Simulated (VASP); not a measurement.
A convergence study with VASP on LiI (space group no. 225 when undisturbed): a few settings are varied, all else stays as given below, so the limit is that of these other settings. One atom is moved off its site, so that forces are finite.

```yaml
crystal:
  lattice:
    - [0.00000, 3.02505, 3.02505]
    - [3.02505, 0.00000, 3.02505]
    - [3.02505, 3.02505, 0.00000]
  atoms:
    - { symbol: Li, position: [0.00826, 0.00826, 0.99174] }
    - { symbol: I, position: [0.50000, 0.50000, 0.50000] }
```

Calculation: PBE GGA, VASP's PBE PAW potentials (set 64) (plane waves; VASP). The last row used: 400 eV cut-off, 7×7×7 Γ-centred mesh, Fermi-Dirac smearing of 0.020 eV, potentials Li_sv I.

Unless said otherwise, spin-orbit coupling is left out, though it shifts the bands of the heavy elements here. Gaps are read on the run's mesh, which can miss a band edge. E is the energy extrapolated to zero smearing, the mean of the energies with and without the electronic entropy term.

```tsv
setting	E (eV/atom)	pressure (GPa)	largest force (eV/Å)	gap on the mesh (eV)	irreducible k-points
SIGMA = 1.0	(withheld)	(withheld)	(withheld)	(withheld)	40
SIGMA = 0.5	(withheld)	(withheld)	0.018	(withheld)	40
SIGMA = 0.2	-2.9389	-0.84	0.018	4.310	40
SIGMA = 0.1	-2.9389	-0.84	0.018	4.310	40
SIGMA = 0.02	-2.9389	-0.84	0.018	4.310	40
```

### Question
Complete the blanks.

### Answer

- SIGMA = 1.0, E (eV/atom): -2.7524
- SIGMA = 1.0, pressure (GPa): 0.09
- SIGMA = 1.0, largest force (eV/Å): 0.021
- SIGMA = 1.0, gap on the mesh (eV): 4.353
- SIGMA = 0.5, E (eV/atom): -2.9289
- SIGMA = 0.5, pressure (GPa): -0.81
- SIGMA = 0.5, gap on the mesh (eV): 4.312

Left out are rungs that failed or repeat a setting and relaxations that didn't move; long series are thinned to 24 rows.

The structure is a typed LiI crystal (space group no. 225). The cell was not relaxed at this level, it is distorted from the ideal structure.
